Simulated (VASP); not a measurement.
# LuP (Pm-3m) in VASP: notebook, part 2 of 2

VASP 6.6.1. Earlier steps stand in the parts before.

### 4 Single point, PBEsol

INCAR

```
PREC     = Accurate       # precision mode
ENCUT    = 520            # plane-wave cutoff, eV
EDIFF    = 1E-7           # SCF threshold, eV
ISMEAR   = -1             # smearing method
SIGMA    = 0.02           # smearing width, eV
LREAL    = False          # projectors in reciprocal space
LASPH    = True           # aspherical terms in the spheres
NELM     = 80             # most SCF steps
ALGO     = Normal         # electronic algorithm
ISIF     = 2              # what is computed and relaxed
LWAVE    = False          # write WAVECAR
LCHARG   = False          # write CHGCAR
GGA      = PS             # functional
NBANDS   = 22             # bands
ISYM     = 0
```

KPOINTS

```
Automatic mesh
0
Gamma
  6 6 6
```

POSCAR

```
LuP
1.0
    3.3927954290      0.0000000000      0.0000000000
    0.0000000000      3.3927954290      0.0000000000
    0.0000000000      0.0000000000      3.3927954290
Lu P
1 1
Direct
    0.0000000000      0.0000000000      0.0000000000
    0.5000000000      0.5000000000      0.5000000000
```

Potentials or basis: VASP PAW PBE potentials, release 64 (Lu, P).

Command:

```console
$ cat potpaw_PBE.64/Lu/POTCAR potpaw_PBE.64/P/POTCAR > POTCAR
$ mpirun -np 1 vasp_std > vasp.out
```

OUTCAR:

```text
PREC = Accurate
   ENCUT = 520
   EDIFF = 1E-7
   ISMEAR = -1
   LREAL = False
   LASPH = True
   NELM = 80
   ISIF = 2
   GGA = PS
   ISYM = 0

 ion  position               nearest neighbor table
   1  0.000  0.000  0.000-   2 2.94   2 2.94   2 2.94   2 2.94   2 2.94   2 2.94   2 2.94   2 2.94

   2  0.500  0.500  0.500-   1 2.94   1 2.94   1 2.94   1 2.94   1 2.94   1 2.94   1 2.94   1 2.94

IMPORTANT INFORMATION: All symmetrisations will be switched off!
NOSYMM: (Re-)initialisation of all symmetry stuff for point group C_1.

----------------------------------------------------------------------------------------

                                     Primitive cell

  volume of cell :      39.0547

  direct lattice vectors                    reciprocal lattice vectors
     3.392795429  0.000000000  0.000000000     0.294742203  0.000000000  0.000000000
     0.000000000  3.392795429  0.000000000     0.000000000  0.294742203  0.000000000
     0.000000000  0.000000000  3.392795429     0.000000000  0.000000000  0.294742203

  length of vectors
     3.392795429  3.392795429  3.392795429     0.294742203  0.294742203  0.294742203

  position of ions in fractional coordinates (direct lattice)
     0.000000000  0.000000000  0.000000000
     0.500000000  0.500000000  0.500000000

  ion indices of the primitive-cell ions
   primitive index   ion index
                 1           1
                 2           2

----------------------------------------------------------------------------------------

 KPOINTS: Automatic mesh

Automatic generation of k-mesh.
 Grid dimensions read from file:
 generate k-points for:    6    6    6

 Generating k-lattice:

  Cartesian coordinates                     Fractional coordinates (reciprocal lattice)
     0.049123701  0.000000000  0.000000000     0.166666667  0.000000000  0.000000000
     0.000000000  0.049123701  0.000000000     0.000000000  0.166666667  0.000000000
     0.000000000  0.000000000  0.049123701     0.000000000  0.000000000  0.166666667

  Length of vectors
     0.049123701  0.049123701  0.049123701

  Shift w.r.t. Gamma in fractional coordinates (k-lattice)
     0.000000000  0.000000000  0.000000000

 Subroutine IBZKPT returns following result:
 ===========================================

 Found    112 irreducible k-points:

 Following reciprocal coordinates:
            Coordinates               Weight
  0.000000  0.000000  0.000000      1.000000
  0.166667  0.000000  0.000000      2.000000
  0.000000  0.166667  0.000000      2.000000
  0.000000  0.000000  0.166667      2.000000
  0.333333  0.000000  0.000000      2.000000
  0.000000  0.333333  0.000000      2.000000
[... 16 lines left out ...]
  0.000000 -0.333333  0.166667      2.000000
 -0.166667  0.000000  0.333333      2.000000
 [... further k-points ...]
   k-points           NKPTS =    112   k-points in BZ     NKDIM =    112   number of bands    NBANDS=     22
   number of dos      NEDOS =    301   number of ions     NIONS =      2
   total plane-waves  NPLWV =  21952
   dimension x,y,z NGX =    28 NGY =   28 NGZ =   28
   dimension x,y,z NGXF=    56 NGYF=   56 NGZF=   56
   ions per type =               1   1
   NGX,Y,Z   is equivalent  to a cutoff of  13.72, 13.72, 13.72 a.u.
   NGXF,Y,Z  is equivalent  to a cutoff of  27.44, 27.44, 27.44 a.u.
 SYSTEM =  unknown system
   PREC   = accura    normal or accurate (medium, high low for compatibility)
   ISTART =      0    job   : 0-new  1-cont  2-samecut
   ICHARG =      2    charge: 1-file 2-atom 10-const
   ISPIN  =      1    spin polarized calculation?
   LNONCOLLINEAR =      F non collinear calculations
   LSORBIT =      F    spin-orbit coupling
   LASPH  =      T    aspherical Exc in radial PAW
   ENCUT  =  520.0 eV  38.22 Ry    6.18 a.u.   6.31  6.31  6.31*2*pi/ulx,y,z
   NELM   =     80;   NELMIN=  2; NELMDL= -5     # of ELM steps
   EDIFF  = 0.1E-06   stopping-criterion for ELM
   LREAL  =      F    real-space projection
   EDIFFG = 0.1E-05   stopping-criterion for IOM
   NSW    =      0    number of steps for IOM
   IBRION =     -1    ionic relax: 0-MD 1-quasi-New 2-CG
   NFREE  =      0    steps in history (QN), initial steepest desc. (CG)
   ISIF   =      2    stress and relaxation
   ISYM   =      0    0-nonsym 1-usesym 2-fastsym
   POTIM  = 0.5000    time-step for ionic-motion
   TEBEG  =    0.0;   TEEND  =   0.0 temperature during run
   PSTRESS=    0.0 pullay stress
   NELECT =      30.0000    total number of electrons
   NUPDOWN=      -1.0000    fix difference up-down
   EMIN   =  10.00;   EMAX   =-10.00  energy-range for DOS
   EFERMI =   0.00;   METHOD = LEGACY
   ISMEAR =    -1;   SIGMA  =   0.02  broadening in eV -4-tet -1-fermi 0-gaus
   EFERMI_NEDOS =   21; number of points for ismear=-14 and -15
   IALGO  =     38    algorithm
   IMIX   =      4    mixing-type and parameters
     AMIX     =   0.40;   BMIX     =  1.00
     AMIX_MAG =   1.60;   BMIX_MAG =  1.00
  volume/ion in A,a.u.               =      19.53       131.78
  Fermi-wavevector in a.u.,A,eV,Ry     =   1.499308  2.833282 30.584876  2.247925
  Thomas-Fermi vector in A             =   2.610955
   LORBIT       =      0    0 simple, 1 ext, 2 COOP (PROOUT), +10 PAW based schemes
   GGA     = PS    functional components
   LHFCALC =     F    Hartree Fock is set to
   AEXX    =    0.0000 exact exchange contribution
   IVDW    =     0    specifies the selected vdW correction
   LEPSILON=     F    determine dielectric tensor
   LRPA    =     F    only Hartree local field effects (RPA)
 non-spin polarized calculation
  energy-cutoff  :      520.00
  volume of cell :       39.05
 maximum number of plane-waves:      1068
 NGX is ok and might be reduce to    28
   NGX = 13   NGY = 13   NGZ = 13

 number of electron      30.0000019 magnetization

 Free energy of the ion-electron system (eV)
  ---------------------------------------------------
  ext. energy  EPLUGINS =         0.00000000
  ---------------------------------------------------
  free energy    TOTEN  =       -12.74495435 eV

  energy without entropy =      -12.74399347  energy(sigma->0) =      -12.74447391

 E-fermi :   5.2033     XC(G=0): -11.5768

 val. band max:        5.1244101578   @ k =   0.0000   0.0000   0.1667
 cond. band min:       5.2346673631   @ k =   0.0000   0.3333   0.0000
 fundamental gap:      0.1102572054
 Fermi energy:         5.2033365554

 k-point     1 :       0.0000    0.0000    0.0000
  band No.  band energies     occupation
      1     -51.0918      2.00000
      2     -21.6353      2.00000
      3     -21.6353      2.00000
      4     -21.6353      2.00000
      5      -6.6954      2.00000
      6       0.1632      2.00000
[... 14 lines left out ...]
     21       9.8711      0.00000
     22      15.4973      0.00000

 k-point     2 :       0.1667    0.0000    0.0000
  band No.  band energies     occupation
      1     -51.0885      2.00000
      2     -21.7267      2.00000
      3     -21.6270      2.00000
      4     -21.6270      2.00000
      5      -6.3340      2.00000
      6       0.1392      2.00000
[... 14 lines left out ...]
     21      10.2684      0.00000
     22      13.9258      0.00000

 k-point     3 :       0.0000    0.1667    0.0000
  band No.  band energies     occupation
      1     -51.0885      2.00000
      2     -21.7267      2.00000
      3     -21.6270      2.00000
      4     -21.6270      2.00000
      5      -6.3340      2.00000
      6       0.1392      2.00000
[... 14 lines left out ...]
     21      10.2684      0.00000
     22      13.9258      0.00000
[... 476 lines left out ...]
 k-point    23 :       0.0000   -0.3333    0.1667
  band No.  band energies     occupation
      1     -51.0787      2.00000
      2     -21.8907      2.00000
      3     -21.6962      2.00000
      4     -21.6026      2.00000
      5      -5.2126      2.00000
      6       0.0559      2.00000
[... 14 lines left out ...]
     21      12.7999      0.00000
     22      13.2773      0.00000

 k-point    24 :      -0.1667    0.0000    0.3333
  band No.  band energies     occupation
      1     -51.0787      2.00000
      2     -21.8907      2.00000
      3     -21.6962      2.00000
      4     -21.6026      2.00000
      5      -5.2126      2.00000
      6       0.0559      2.00000
[... 14 lines left out ...]
     21      12.7999      0.00000
     22      13.2773      0.00000

 [... further k-points ...]

------------------------ aborting loop because EDIFF is reached ----------------------------------------

  FORCE on cell =-STRESS in cart. coord.  units (eV):
  Direction    XX          YY          ZZ          XY          YZ          ZX
  --------------------------------------------------------------------------------------
  -------------------------------------------------------------------------------------
  Total       -0.6839638     -0.6839615     -0.6839570      0.0000004      0.0000008     -0.0000034
  in kB      -28.0589013    -28.0588098    -28.0586232      0.0000175      0.0000340     -0.0001403
  external PRESSURE =     -28.0587781 kB  Pullay stress =       0.0000000 kB

 VOLUME and BASIS-vectors are now :
 -----------------------------------------------------------------------------
  energy-cutoff  :      520.00
  volume of cell :       39.05
      direct lattice vectors                 reciprocal lattice vectors
     3.392795429  0.000000000  0.000000000     0.294742203  0.000000000  0.000000000
     0.000000000  3.392795429  0.000000000     0.000000000  0.294742203  0.000000000
     0.000000000  0.000000000  3.392795429     0.000000000  0.000000000  0.294742203

 POSITION                                       TOTAL-FORCE (eV/Angst)
 -----------------------------------------------------------------------------------
      0.00000      0.00000      0.00000         0.000000      0.000002     -0.000001
      1.69640      1.69640      1.69640        -0.000000     -0.000002      0.000001
 -----------------------------------------------------------------------------------
    total drift:                                0.000001     -0.000001     -0.000000

  FREE ENERGIE OF THE ION-ELECTRON SYSTEM (eV)
  ---------------------------------------------------
  free  energy   TOTEN  =       -12.7449543461 eV

  energy  without entropy=      -12.7439934668  energy(sigma->0) =      -12.74447391
```

Wall time 2.6 min (1 thread of AMD EPYC 7R43 (Zen 3), shared host); peak memory 0.2 GiB.

What came out:

- Free energy: -12.7450 eV
- Pressure: -2.8 GPa
- Band gap on the k mesh: none (metal or under the smearing width)

Levels at points of the mesh, in eV from the Fermi level:
| k point | band 12 | band 13 | band 14 | band 15 | band 16 | band 17 | band 18 | band 19 |
| --- | --- | --- | --- | --- | --- | --- | --- | --- |
| (0.00, 0.00, 0.00) | -4.98 | -0.85 | -0.85 | 0.25 | 0.25 | 0.25 | 3.45 | 4.67 |
| (0.50, 0.00, 0.00) | -4.97 | -4.97 | -0.91 | -0.91 | 0.45 | 5.37 | 5.54 | 5.95 |
| (0.00, 0.50, 0.00) | -4.97 | -4.97 | -0.91 | -0.91 | 0.45 | 5.37 | 5.54 | 5.95 |
| (0.00, 0.00, 0.50) | -4.97 | -4.97 | -0.91 | -0.91 | 0.45 | 5.37 | 5.54 | 5.95 |
| (0.50, 0.50, 0.00) | -4.97 | -3.37 | -3.37 | -1.28 | 1.47 | 2.34 | 2.34 | 3.50 |
| (0.00, 0.50, 0.50) | -4.97 | -3.37 | -3.37 | -1.28 | 1.47 | 2.34 | 2.34 | 3.50 |
| (0.50, 0.00, 0.50) | -4.97 | -3.37 | -3.37 | -1.28 | 1.47 | 2.34 | 2.34 | 3.50 |
| (0.50, 0.50, 0.50) | -4.85 | -4.52 | -4.52 | -4.52 | 3.73 | 3.73 | 3.73 | 7.13 |

Caveat: the PAW data sets were made with another functional, which shifts forces and pressure a little. The run has no spin-orbit coupling, so splittings on Lu are missing.
